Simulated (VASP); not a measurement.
VASP input:

INCAR:
```
# general
SYSTEM  = TaC
PREC    = Accurate
ENCUT   = 400
LREAL   = .False.   # projection in real space or not
LASPH   = .True.   # aspherical one-centre terms

# electronic loop
EDIFF   = 1E-6
NELM    = 100   # most electronic steps
ALGO    = Normal   # blocked Davidson
LMAXMIX = 6   # l cut-off of mixed one-centre charges

# smearing
ISMEAR  = 0   # Gaussian
SIGMA   = 0.05   # width (eV)

# functional
GGA     = PE   # PBE

# ions
ISIF    = 2   # forces and stress, cell fixed

# output
LWAVE   = .False.
LCHARG  = .False.
```

KPOINTS:
```
Automatic mesh
0
Gamma
9 9 9
0 0 0
```

### POSCAR
```
TaC
1.0
  0.0000000000   2.2339000000   2.2339000000
  2.2339000000   0.0000000000   2.2339000000
  2.2339000000   2.2339000000   0.0000000000
Ta C
1 1
Direct
  0.0131300000  -0.0119580000  -0.0219020000
  0.4868700000   0.5119580000   0.5219020000
```

POTCAR, in this order: Ta_pv C (PBE.64 set). Program: vasp_std.

Task: Translate this PBE calculation to Quantum ESPRESSO's pw.x.

Result: One equivalent input (not run):
```
&CONTROL
  calculation = 'scf'
  pseudo_dir = './pseudo'
  outdir = './out'
  tprnfor = .true.
  tstress = .true.
/
&SYSTEM
  ibrav = 0
  nat = 2
  ntyp = 2
  ecutwfc = 82
  occupations = 'smearing'
  smearing = 'gaussian'
  degauss = 0.003675
  input_dft = 'pbe'
/
&ELECTRONS
  conv_thr = 7.3e-08
  electron_maxstep = 100
/
ATOMIC_SPECIES
  Ta 180.948 Ta.upf
  C 12.011 C.upf
CELL_PARAMETERS angstrom
     0.0000000    2.2339000    2.2339000
     2.2339000    0.0000000    2.2339000
     2.2339000    2.2339000    0.0000000
ATOMIC_POSITIONS crystal
  Ta   0.0131300 -0.0119580 -0.0219020
  C    0.4868700  0.5119580  0.5219020
K_POINTS automatic
  9 9 9 0 0 0
```
Limits of the translation: the potentials are each code's own (VASP's PAW set, PseudoDojo norm-conserving files in pw.x), so ENCUT and ecutwfc are chosen apart and not converted; conv_thr bounds pw.x's estimated SCF error, while EDIFF bounds the energy change between steps.

The structure comes from a computed database's TaC entry; how it stands against other phases isn't given here. The cell was not relaxed at this level, atoms are displaced from their ideal sites.
